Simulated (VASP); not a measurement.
# SF₄: screened Coulomb integrals of an active space by constrained RPA

SF₄, molecule in box, 5 atoms in the cell.

| Functional | Screened Coulomb integral, mean over all pairs of target states (eV) | Bare Coulomb integral, mean over all pairs (eV) | Screened exchange between different states, mean (eV) | Bare exchange between different states, mean (eV) | Time (s) |
|---|---|---|---|---|---|
| LDA | 8.54 | 10.99 | 0.69 | 1.17 | 380 |
| PBE | 8.52 | 10.95 | 0.67 | 1.14 | 273 |
| r2SCAN | 8.78 | 11.07 | 0.72 | 1.18 | 755 |
| PBE0 | 8.92 | 10.99 | 0.78 | 1.21 | 370 |
| HSE06 | 8.83 | 11.00 | 0.77 | 1.21 | 387 |

Limits: the cutoff lies under the usual one of these potentials, so the numbers hold a basis-set error; the molecule sits in a small periodic box, and no larger one was tried.

## Input of the first row

INCAR.step1:
```
ENCUT    = 420            # plane-wave cutoff, eV
PREC     = Accurate       # precision mode
ISMEAR   = -1             # smearing method
SIGMA    = 0.02           # smearing width, eV
LASPH    = T              # aspherical terms in the spheres
EDIFF    = 1E-7           # SCF threshold, eV
GGA      = CA             # functional
ALGO     = Normal         # electronic algorithm
NELM     = 150            # most SCF steps
LWAVE    = T              # write WAVECAR
LCHARG   = F              # write CHGCAR
```

INCAR.step2, as INCAR.step1 but for:
```
- ALGO = Normal
- NELM = 150
+ ALGO = Exact
+ NELM = 1
+ NBANDS = 137
+ LOPTICS = T
```

INCAR.step3:
```
ENCUT    = 420            # plane-wave cutoff, eV
PREC     = Accurate       # precision mode
ISMEAR   = -1             # smearing method
SIGMA    = 0.02           # smearing width, eV
LASPH    = T              # aspherical terms in the spheres
GGA      = CA             # functional
ALGO     = CRPA           # electronic algorithm
NBANDS   = 140            # bands
ENCUTGW  = 90             # cutoff of the response function
PRECFOCK = Fast         
LOCALIZED_BASIS= BLOCH        
LWAVE    = F              # write WAVECAR
LCHARG   = F              # write CHGCAR
NCRPA_BANDS= 17 18        
NTARGET_STATES= 17 18         
```

KPOINTS:
```
k-points
0
Gamma
  1 1 1
```

POSCAR:
```
SF4
1.0
    7.9800000000      0.0000000000      0.0000000000
    0.0000000000      6.5900000000      0.0000000000
    0.0000000000      0.0000000000      7.0300000000
F S
4 1
Direct
    0.4236215600      0.4151289900      0.6444523500
    0.6865162900      0.3796206400      0.5475249000
    0.3134837100      0.4379969700      0.3555476500
    0.5441478700      0.6203793600      0.3975249000
    0.5019674200      0.3954931700      0.4430583300
```

Commands (each step's output is kept before the next begins):
```
cat potpaw_LDA.64/F_GW/POTCAR potpaw_LDA.64/S_GW/POTCAR > POTCAR
cp INCAR.step1 INCAR
mpirun -np 4 vasp_std > vasp.out
cp INCAR.step2 INCAR
mpirun -np 4 vasp_std > vasp.out
cp INCAR.step3 INCAR
mpirun -np 4 vasp_std > vasp.out
```

Changes of the last row against the first:
```
(all steps)
- GGA = CA
+ GGA = PE
+ LHFCALC = True
+ HFSCREEN = 0.2
- cat potpaw_LDA.64/F_GW/POTCAR potpaw_LDA.64/S_GW/POTCAR > POTCAR
+ cat potpaw_PBE.64/F_GW/POTCAR potpaw_PBE.64/S_GW/POTCAR > POTCAR
```

VASP 6.6.1 took 380 s on 4 cores (Intel Xeon 6975P-C (Granite Rapids)), a shared host.
